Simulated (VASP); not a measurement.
# A VASP study of MnSi (Brownleeite) (optB86b-vdW + U): structure first, properties next, part 6 of 11

How well does optB86b-vdW + U reproduce what experiment finds for MnSi (Brownleeite)? The cell is relaxed first, and properties follow on it. The start is a cell from a database of measured crystal structures.

VASP 6.6.1; optB86b-vdW, DFT+U (Mn d 4 eV), spin-polarised from a ferromagnetic start; plane waves and PAW (Mn_pv, Si).

Still holding for the runs below: The magnetic state follows from one typed start and may not be the lowest. A U on the itinerant d states of such a compound is hard to justify; it moves the bands at the Fermi level and favours large moments.

So far, moment of the cell, from the last line of the log (μB): step 2 (relaxing cell and atoms (optB86b-vdW + U)) 13.6.

**6. Total and projected DOS (optB86b-vdW + U)**

Here the states are counted by energy and projected on the atoms. The mesh is finer than in the run before.

Contents of INCAR:

```
SYSTEM = MnSi
PREC = Accurate
ENCUT = 400
EDIFF = 1E-06
NELM = 100
ISMEAR = -5
SIGMA = 0.05
LREAL = .FALSE.
ALGO = Normal
GGA = MK
AGGAC = 0
LUSE_VDW = .TRUE.
PARAM1 = 0.1234
PARAM2 = 1
LASPH = .TRUE.
NBANDS = 67
ISPIN = 2
MAGMOM = 3.754 3.754 3.754 3.754 -0.182 -0.182 -0.182 -0.182
LDAU = .TRUE.
LDAUTYPE = 2
LDAUL = 2 -1
LDAUU = 4 0
LDAUJ = 0 0
LDAUPRINT = 1
LMAXMIX = 4
LORBIT = 11
LWAVE = .FALSE.
LCHARG = .FALSE.
KPAR = 4
NEDOS = 2001
```

Contents of POSCAR:

```
MnSi
1.0
    4.8892970227      0.0000000000      0.0000000000
    0.0000000000      4.8892970227      0.0000000000
    0.0000000000      0.0000000000      4.8892970227
Mn Si
4 4
Direct
    0.1443272968      0.1443272968      0.1443272968
    0.3556727032      0.8556727032      0.6443272968
    0.6443272968      0.3556727032      0.8556727032
    0.8556727032      0.6443272968      0.3556727032
    0.8441453037      0.8441453037      0.8441453037
    0.6558546963      0.1558546963      0.3441453037
    0.3441453037      0.6558546963      0.1558546963
    0.1558546963      0.3441453037      0.6558546963
```

Contents of KPOINTS:

```
Automatic mesh
0
Gamma
7 7 7
0 0 0
```

Potentials, in the order of the species: Mn_pv and Si (PBE family, release 64).

On the command line:

```sh
$ mpirun -np 4 vasp_std
```

Log:

```text
[... set-up lines as in an earlier step ...]
 entering main loop
       N       E                     dE             d eps       ncg     rms          rms(c)
DAV:   1     0.697185571274E+03    0.69719E+03   -0.28778E+04  6576   0.952E+02
DAV:   2     0.194130057312E+02   -0.67777E+03   -0.62975E+03  6440   0.316E+02
DAV:   3    -0.309606787079E+02   -0.50374E+02   -0.48040E+02  7104   0.982E+01
DAV:   4    -0.320122587574E+02   -0.10516E+01   -0.10448E+01  7312   0.138E+01
DAV:   5    -0.320265134967E+02   -0.14255E-01   -0.14246E-01  7245   0.173E+00    0.260E+01
DAV:   6    -0.340471744803E+02   -0.20207E+01   -0.32786E+01  7115   0.485E+01    0.326E+01
DAV:   7    -0.294509980707E+02    0.45962E+01   -0.10458E+01  7178   0.266E+01    0.108E+01
DAV:   8    -0.297765949868E+02   -0.32560E+00   -0.61177E-01  7552   0.353E+00    0.658E+00
DAV:   9    -0.297183006502E+02    0.58294E-01   -0.26445E-01  7693   0.323E+00    0.482E+00
DAV:  10    -0.298178385195E+02   -0.99538E-01   -0.88121E-02  7026   0.177E+00    0.280E+00
DAV:  11    -0.298493515372E+02   -0.31513E-01   -0.27475E-02  7444   0.105E+00    0.494E-01
DAV:  12    -0.298504046082E+02   -0.10531E-02   -0.70819E-03  7088   0.333E-01    0.262E-01
DAV:  13    -0.298504263812E+02   -0.21773E-04   -0.36184E-04  7297   0.868E-02    0.108E-01
DAV:  14    -0.298504014432E+02    0.24938E-04   -0.91998E-05  7005   0.492E-02    0.633E-02
DAV:  15    -0.298503237993E+02    0.77644E-04   -0.27776E-05  7233   0.280E-02    0.306E-02
DAV:  16    -0.298503461090E+02   -0.22310E-04   -0.90278E-06  6584   0.142E-02    0.231E-02
DAV:  17    -0.298503737803E+02   -0.27671E-04   -0.15065E-06  3875   0.553E-03    0.158E-02
DAV:  18    -0.298504075496E+02   -0.33769E-04   -0.15388E-06  5155   0.540E-03    0.390E-03
DAV:  19    -0.298504176444E+02   -0.10095E-04   -0.38436E-07  3588   0.232E-03    0.206E-03
DAV:  20    -0.298504157122E+02    0.19322E-05   -0.33877E-08  3564   0.879E-04    0.153E-03
DAV:  21    -0.298504137679E+02    0.19443E-05   -0.12879E-08  3531   0.581E-04    0.309E-04
DAV:  22    -0.298504137850E+02   -0.17148E-07   -0.31387E-09  3504   0.295E-04
   1 F= -.29850414E+02 E0= -.29850414E+02  d E =0.000000E+00  mag=    13.7929
 -----------------------------------------------------------------------------
|                                                                             |
|           W    W    AA    RRRRR   N    N  II  N    N   GGGG   !!!           |
|           W    W   A  A   R    R  NN   N  II  NN   N  G    G  !!!           |
|           W    W  A    A  R    R  N N  N  II  N N  N  G       !!!           |
|           W WW W  AAAAAA  RRRRR   N  N N  II  N  N N  G  GGG   !            |
|           WW  WW  A    A  R   R   N   NN  II  N   NN  G    G                |
|           W    W  A    A  R    R  N    N  II  N    N   GGGG   !!!           |
|                                                                             |
|     Tetrahedron method does not include variations of the Fermi             |
|     occupations, so forces and stress will be inaccurate. We suggest        |
|     using a different smearing scheme ISMEAR = 1 or 2 for metals in         |
|     relaxations.                                                            |
|                                                                             |
 -----------------------------------------------------------------------------
```

Elapsed: 81 s, on 4 MPI ranks of Intel Xeon 6975P-C (Granite Rapids), shared host; peak memory 2.1 GiB; 4.6 min of CPU time.

Parts of OUTCAR (step 6):

```text
   k-points           NKPTS =     24   k-points in BZ     NKDIM =     24   number of bands    NBANDS=     67

   NELECT =      68.0000    total number of electrons

atom =   1  type =  1  l = 2

 onsite density matrix

spin component  1

  0.8879 -0.0092 -0.0028 -0.0092 -0.0005
 -0.0092  0.8879  0.0018 -0.0092 -0.0022
 -0.0028  0.0018  0.8777  0.0010  0.0000
 -0.0092 -0.0092  0.0010  0.8879  0.0027
 -0.0005 -0.0022  0.0000  0.0027  0.8777

spin component  2

  0.1175  0.0073 -0.0044  0.0073  0.0118
  0.0073  0.1175 -0.0080  0.0073 -0.0098
 -0.0044 -0.0080  0.1419  0.0125  0.0000
  0.0073  0.0073  0.0125  0.1175 -0.0021
  0.0118 -0.0098  0.0000 -0.0021  0.1419

 occupancies and eigenvectors

  o =  0.1038  v =  0.0000  0.0000  0.0000  0.0000  0.0000  0.5624 -0.7192 -0.1379  0.1568 -0.3504      0.0000  0.0000  0.0000  0.0000  0.0000  0.0000  0.0000  0.0000  0.0000  0.0000
  o =  0.1038  v =  0.0000  0.0000  0.0000  0.0000  0.0000  0.5057  0.2342  0.3504 -0.7400 -0.1379      0.0000  0.0000  0.0000  0.0000  0.0000  0.0000  0.0000  0.0000  0.0000  0.0000
  o =  0.1321  v =  0.0000  0.0000  0.0000  0.0000  0.0000  0.5774  0.5774 -0.0000  0.5774  0.0000      0.0000  0.0000  0.0000  0.0000  0.0000  0.0000  0.0000  0.0000  0.0000  0.0000
  o =  0.1482  v =  0.0000  0.0000  0.0000  0.0000  0.0000 -0.2706  0.0088  0.6976  0.2618 -0.6096      0.0000  0.0000  0.0000  0.0000  0.0000  0.0000  0.0000  0.0000  0.0000  0.0000
  o =  0.1482  v =  0.0000  0.0000  0.0000  0.0000  0.0000  0.1461 -0.3073  0.6096  0.1613  0.6976      0.0000  0.0000  0.0000  0.0000  0.0000  0.0000  0.0000  0.0000  0.0000  0.0000
  o =  0.8695  v =  0.5774  0.5774  0.0000  0.5774 -0.0000  0.0000  0.0000  0.0000  0.0000  0.0000      0.0000  0.0000  0.0000  0.0000  0.0000  0.0000  0.0000  0.0000  0.0000  0.0000
  o =  0.8771  v = -0.1371  0.0999 -0.9804  0.0372  0.0934  0.0000  0.0000  0.0000  0.0000  0.0000      0.0000  0.0000  0.0000  0.0000  0.0000  0.0000  0.0000  0.0000  0.0000  0.0000
  o =  0.8771  v =  0.0362  0.1007  0.0934 -0.1368  0.9804  0.0000  0.0000  0.0000  0.0000  0.0000      0.0000  0.0000  0.0000  0.0000  0.0000  0.0000  0.0000  0.0000  0.0000  0.0000
  o =  0.8977  v = -0.7995  0.4739  0.1734  0.3256  0.0098  0.0000  0.0000  0.0000  0.0000  0.0000      0.0000  0.0000  0.0000  0.0000  0.0000  0.0000  0.0000  0.0000  0.0000  0.0000
  o =  0.8977  v = -0.0856 -0.6496 -0.0098  0.7352  0.1734  0.0000  0.0000  0.0000  0.0000  0.0000      0.0000  0.0000  0.0000  0.0000  0.0000  0.0000  0.0000  0.0000  0.0000  0.0000

atom =   2  type =  1  l = 2

 onsite density matrix

spin component  1

  0.8879  0.0092 -0.0028  0.0092 -0.0005
  0.0092  0.8879 -0.0018 -0.0092  0.0022
 -0.0028 -0.0018  0.8777 -0.0010  0.0000
  0.0092 -0.0092 -0.0010  0.8879 -0.0027
 -0.0005  0.0022  0.0000 -0.0027  0.8777

spin component  2

  0.1175 -0.0073 -0.0044 -0.0073  0.0118
 -0.0073  0.1175  0.0080  0.0073  0.0098
 -0.0044  0.0080  0.1419 -0.0125  0.0000
 -0.0073  0.0073 -0.0125  0.1175  0.0021
  0.0118  0.0098  0.0000  0.0021  0.1419

 occupancies and eigenvectors

  o =  0.1038  v =  0.0000  0.0000  0.0000  0.0000  0.0000 -0.0600  0.6230 -0.3621 -0.6830 -0.1034      0.0000  0.0000  0.0000  0.0000  0.0000  0.0000  0.0000  0.0000  0.0000  0.0000
  o =  0.1038  v =  0.0000  0.0000  0.0000  0.0000  0.0000  0.7540  0.4290  0.1034  0.3250 -0.3621      0.0000  0.0000  0.0000  0.0000  0.0000  0.0000  0.0000  0.0000  0.0000  0.0000
  o =  0.1321  v =  0.0000  0.0000  0.0000  0.0000  0.0000  0.5774 -0.5774  0.0000 -0.5774  0.0000      0.0000  0.0000  0.0000  0.0000  0.0000  0.0000  0.0000  0.0000  0.0000  0.0000
  o =  0.1482  v =  0.0000  0.0000  0.0000  0.0000  0.0000 -0.3001 -0.0920  0.5056 -0.2081 -0.7763      0.0000  0.0000  0.0000  0.0000  0.0000  0.0000  0.0000  0.0000  0.0000  0.0000
  o =  0.1482  v =  0.0000  0.0000  0.0000  0.0000  0.0000  0.0670  0.2934  0.7763 -0.2264  0.5056      0.0000  0.0000  0.0000  0.0000  0.0000  0.0000  0.0000  0.0000  0.0000  0.0000
[...]
o =  0.1038  v =  0.0000  0.0000  0.0000  0.0000  0.0000 -0.4816 -0.2643  0.3559 -0.7459 -0.1230      0.0000  0.0000  0.0000  0.0000  0.0000  0.0000  0.0000  0.0000  0.0000  0.0000
  o =  0.1321  v =  0.0000  0.0000  0.0000  0.0000  0.0000 -0.5774 -0.5774 -0.0000  0.5774  0.0000      0.0000  0.0000  0.0000  0.0000  0.0000  0.0000  0.0000  0.0000  0.0000  0.0000
  o =  0.1482  v =  0.0000  0.0000  0.0000  0.0000  0.0000  0.3075 -0.1537  0.3242  0.1537 -0.8678      0.0000  0.0000  0.0000  0.0000  0.0000  0.0000  0.0000  0.0000  0.0000  0.0000
  o =  0.1482  v =  0.0000  0.0000  0.0000  0.0000  0.0000  0.0000  0.2663  0.8678  0.2663  0.3242      0.0000  0.0000  0.0000  0.0000  0.0000  0.0000  0.0000  0.0000  0.0000  0.0000
  o =  0.8695  v = -0.5774 -0.5774  0.0000  0.5774 -0.0000  0.0000  0.0000  0.0000  0.0000  0.0000      0.0000  0.0000  0.0000  0.0000  0.0000  0.0000  0.0000  0.0000  0.0000  0.0000
  o =  0.8771  v = -0.0340 -0.1022  0.0779 -0.1362  0.9817  0.0000  0.0000  0.0000  0.0000  0.0000      0.0000  0.0000  0.0000  0.0000  0.0000  0.0000  0.0000  0.0000  0.0000  0.0000
  o =  0.8771  v =  0.1377 -0.0983 -0.9817  0.0394  0.0779  0.0000  0.0000  0.0000  0.0000  0.0000      0.0000  0.0000  0.0000  0.0000  0.0000  0.0000  0.0000  0.0000  0.0000  0.0000
  o =  0.8977  v = -0.6381 -0.1046 -0.1189 -0.7427 -0.1266  0.0000  0.0000  0.0000  0.0000  0.0000      0.0000  0.0000  0.0000  0.0000  0.0000  0.0000  0.0000  0.0000  0.0000  0.0000
  o =  0.8977  v =  0.4892 -0.7973  0.1266 -0.3080 -0.1189  0.0000  0.0000  0.0000  0.0000  0.0000      0.0000  0.0000  0.0000  0.0000  0.0000  0.0000  0.0000  0.0000  0.0000  0.0000

 E-fermi :   8.9207

 spin component 1
 k-point     1 :       0.0000    0.0000    0.0000
  band No.  band energies     occupation
    ...
     36       5.8183      1.00000
     37       6.3781      1.00000
     38       6.3781      1.00000
     39       6.3781      1.00000
     40       9.2248      0.78990
     41       9.2248      0.35152
     42       9.2248      0.00000
     43      10.0590      0.00000
     44      10.0590      0.00000
     45      10.6499      0.00000
    ...

 k-point     2 :       0.1429    0.0000    0.0000
  band No.  band energies     occupation
    ...
     37       6.3427      1.00000
     38       6.3700      1.00000
     39       7.2083      1.00000
     40       8.4741      0.99915
     41       8.7937      0.97170
     42       9.3726     -0.01343
     43       9.3735      0.00000
     44      10.3426      0.00000
     45      10.8454      0.00000
     46      10.9272      0.00000
    ...

Total vdW correction in eV:     10.6264913

  Total        0.6725882      0.6725882      0.6725882     -0.0000000     -0.0000000     -0.0000000
  in kB        9.2197807      9.2197807      9.2197807     -0.0000000     -0.0000000     -0.0000000
  external PRESSURE =       9.2197807 kB  Pullay stress =       0.0000000 kB

 POSITION                                       TOTAL-FORCE (eV/Angst)
 -----------------------------------------------------------------------------------
      0.70566      0.70566      0.70566         0.026652      0.026652      0.026652
      1.73899      4.18364      3.15031        -0.026652     -0.026652      0.026652
      3.15031      1.73899      4.18364         0.026652     -0.026652     -0.026652
      4.18364      3.15031      1.73899        -0.026652      0.026652     -0.026652
      4.12728      4.12728      4.12728         0.017688      0.017688      0.017688
      3.20667      0.76202      1.68263        -0.017688     -0.017688      0.017688
      1.68263      3.20667      0.76202         0.017688     -0.017688     -0.017688
      0.76202      1.68263      3.20667        -0.017688      0.017688     -0.017688
 -----------------------------------------------------------------------------------
    total drift:                                0.000001      0.000000      0.000000

  FREE ENERGIE OF THE ION-ELECTRON SYSTEM (eV)
  ---------------------------------------------------
  free  energy   TOTEN  =       -29.8504137850 eV

  energy  without entropy=      -29.8504137850  energy(sigma->0) =      -29.85041379

Total vdW correction in eV:     10.6264910

 magnetization (x)
# of ion       s       p       d       tot
------------------------------------------
    1        0.006   0.001   3.775   3.783
    2        0.006   0.001   3.775   3.783
    3        0.006   0.001   3.775   3.783
    4        0.006   0.001   3.775   3.783
    5       -0.018  -0.153   0.000  -0.172
    6       -0.018  -0.153   0.000  -0.172
    7       -0.018  -0.153   0.000  -0.172
    8       -0.018  -0.153   0.000  -0.172
--------------------------------------------------
tot         -0.049  -0.608  15.101  14.445

[... 7 parts as in an earlier step ...]

[... 14 further parts left out ...]
```

With tetrahedra the forces and stress of a metal are not exact derivatives of the energy.

This step gave:

```
SCF cycles                                        : 22
irreducible k-points                              : 24
free energy (TOTEN)                               : -29.85 eV
Fermi energy                                      : 8.921 eV
pressure                                          : 0.9220 GPa
moment of the cell, from the last line of the log : 13.79 μB
DOS at the Fermi level                            : 4.847 states/eV/cell
```

The density of states has structure finer than the step of the table below, so its rows give means over 0.5 eV, whole bins alone (the curve runs from -12.0 to 3.02 eV). Peaks (eV: height): total up -5.10: 11.5, -4.88: 19.0, -4.08: 12.3, -3.79: 13.0; total down 0.12: 5.67, 1.57: 7.15, 2.15: 5.58, 2.87: 9.19; Mn d up -5.10: 8.30, -4.88: 15.2, -4.08: 10.1, -3.79: 11.3; Mn d down 0.12: 2.99, 1.57: 5.22, 2.15: 4.42, 2.87: 7.07; Si p up -5.31: 0.464, -5.10: 0.504, 2.44: 0.473, 2.94: 0.547.

States under -12.0 eV and over 3.0 eV are left out. Density of states against energy, zero at the Fermi level; means over each step; 7 of 12 lines; values in states/eV/cell:

```tsv
energy (eV)	total up	total down	Mn d up	Mn d down	Si p up	Si p down	Si s up
-11.5	0.251	0.286	8.2e-4	0	0.00159	0.00214	0.0723
-11.0	0.445	0.505	0.00352	0.00167	0.00529	0.00655	0.129
-10.5	0.632	0.598	0.00893	0.00297	0.0102	0.0103	0.184
-10.0	0.717	0.755	0.0195	0.00699	0.0146	0.0162	0.214
-9.5	1.25	1.20	0.0577	0.0164	0.0260	0.0265	0.387
-9.0	0.597	0.490	0.0443	0.0101	0.0137	0.0126	0.187
-8.5	1.12	0.550	0.136	0.0148	0.0411	0.0232	0.301
-8.0	1.66	1.43	0.289	0.0503	0.0521	0.0618	0.453
-7.5	1.31	1.05	0.331	0.0491	0.0247	0.0412	0.353
-7.0	0.00849	0.873	0	0.0535	0	0.0269	0
-6.5	0.892	0.225	0.260	0.0165	0.102	0.00524	0.0178
-6.0	2.93	0.318	1.28	0.0120	0.286	0.0565	0.0483
-5.5	3.89	0.770	2.33	0.0391	0.281	0.138	0.0238
-5.0	8.44	1.55	6.42	0.101	0.261	0.290	0.0291
-4.5	7.66	1.61	5.99	0.123	0.235	0.315	0.0257
-4.0	9.86	1.75	8.41	0.151	0.165	0.349	0.0334
-3.5	5.68	1.86	4.77	0.191	0.109	0.369	0.0442
-3.0	2.07	1.19	1.29	0.170	0.135	0.240	0.0408
-2.5	2.52	1.42	1.31	0.253	0.197	0.259	0.101
-2.0	0.921	2.38	0.452	0.478	0.0824	0.407	0.0491
-1.5	1.31	2.43	0.573	0.630	0.139	0.398	0.0955
-1.0	1.78	2.57	0.732	0.847	0.207	0.331	0.151
-0.5	1.10	2.77	0.365	1.11	0.144	0.326	0.107
0.0	1.55	3.68	0.456	1.86	0.226	0.332	0.171
0.5	1.59	2.28	0.401	1.36	0.258	0.140	0.156
1.0	1.74	2.22	0.395	1.45	0.307	0.114	0.130
1.5	1.50	3.42	0.292	2.46	0.283	0.0967	0.100
2.0	1.70	4.83	0.298	3.76	0.323	0.0855	0.0907
2.5	1.90	3.27	0.296	2.65	0.386	0.0478	0.0826
```

The finer mesh and the other smearing move the Fermi level by -0.03 eV from the 5×5×5 run, a small shift, which tests the Fermi level alone. Of the states within 0.3 eV of the Fermi level, the largest shares in the PAW spheres are Mn d 44 % and Si p 11 %. The rest lies in smaller channels or between the spheres.

[end of part 6 of 11]

[Lines on the potential files, build, host, timing and source positions are cut from VASP's logs without a mark.]

[Logs are printed without paths, hosts, clocks, repeated set-up lines and the standing remarks that a program may print on its own settings, such as how far it seeks lower states.]

[Hosts, paths, dates, database ids (printed as entryN), source tags and the programs' standing remarks are cut or masked in the printed files.]

[A measured line is paired with the nearest computed mode of its activity, which favours agreement.]

[In band tables of VASP the shares of atoms and orbitals are scaled to a sum of 1 inside the atoms' spheres.]
